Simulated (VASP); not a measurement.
**Sc7VN8: band structure with PBEsol**

Sc7VN8:

```xyz
16
Lattice="-4.4094 4.4094 0.0000 -4.4094 0.0000 4.4094 0.0000 4.4094 4.4094" Properties=species:S:1:pos:R:3 pbc="T T T"
Sc   -4.4094    8.8188    4.4094
Sc   -6.6141    6.6141    8.8188
Sc   -2.2047    4.4094    6.6141
Sc   -4.4094    2.2047    6.6141
Sc   -4.4094    6.6141    6.6141
Sc   -2.2047    4.4094    2.2047
Sc   -2.2047    2.2047    4.4094
V    -4.4094    4.4094    4.4094
N    -6.6141    6.6141    6.6141
N    -4.4094    4.4094    6.5444
N    -4.4094    6.5444    4.4094
N    -6.5444    4.4094    4.4094
N    -2.2744    4.4094    4.4094
N    -4.4094    2.2744    4.4094
N    -4.4094    4.4094    2.2744
N    -2.2047    2.2047    2.2047
```

The cell was built by a generator and needn't be a form met in nature.

```json
{
 "Program": "VASP 6.6.1",
 "Task": "band structure",
 "Functional": "PBEsol",
 "Potentials or basis": "VASP PAW PBE potentials, release 64 (Sc_sv, V_sv, N)",
 "Cutoff": "520 eV",
 "k mesh": "8 × 8 × 8",
 "Occupations": "methfessel-paxton, width 0.1 eV",
 "Spin": "no spin polarisation",
 "Further INCAR settings": "ALGO = Normal; EDIFF = 1e-07; NBANDS = 79"
}
```

```json
{
  "Pressure": "0.2 GPa",
  "Band gap along the path": "none (metal or under the smearing width)"
}
```

Forces in eV/Å, atoms in the order of the input:
```
Sc   0.000  0.000  0.000
Sc   0.000  0.000  0.000
Sc   0.000  0.000  0.000
Sc   0.000  0.000  0.000
Sc   0.000  0.000  0.000
Sc   0.000  0.000  0.000
Sc   0.000  0.000  0.000
V    0.000  0.000  0.000
N    0.000  0.000  0.000
N    0.000  0.000 -0.002
N    0.000 -0.002  0.000
N    0.002  0.000  0.000
N   -0.002  0.000  0.000
N    0.000  0.002  0.000
N    0.000  0.000  0.002
N    0.000  0.000  0.000
```

Levels at points of the mesh, in eV from the Fermi level:
```tsv
k point	band 63	band 64	band 65	band 66	band 67	band 68
(0.00, 0.00, 0.00)	-1.38	-1.38	-0.82	-0.82	-0.82	0.83
(0.50, 0.00, 0.00)	-2.54	-2.54	0.12	0.32	0.32	1.46
(0.50, 0.50, 0.00)	-1.73	-1.73	-0.78	0.22	0.75	0.75
```

Core levels (eV, on the scale of the bands):
| atom | levels |
| --- | --- |
| 1 Sc | 1s -4383.8, 2s -461.4, 2p -375.3 |
| 2 Sc | 1s -4383.1, 2s -460.7, 2p -374.6 |
| 3 Sc | 1s -4383.1, 2s -460.7, 2p -374.6 |
| 4 Sc | 1s -4383.1, 2s -460.7, 2p -374.6 |
| 5 Sc | 1s -4383.1, 2s -460.7, 2p -374.6 |
| 6 Sc | 1s -4383.1, 2s -460.7, 2p -374.6 |

Run time: 2.2 min on 4 MPI ranks on Intel(R) Xeon(R) 6975P-C (Granite Rapids), on a shared host, peak memory 0.65 GiB a rank.

Caveat: the PAW data sets were made with another functional, which shifts forces and pressure a little; the run has no spin polarisation.
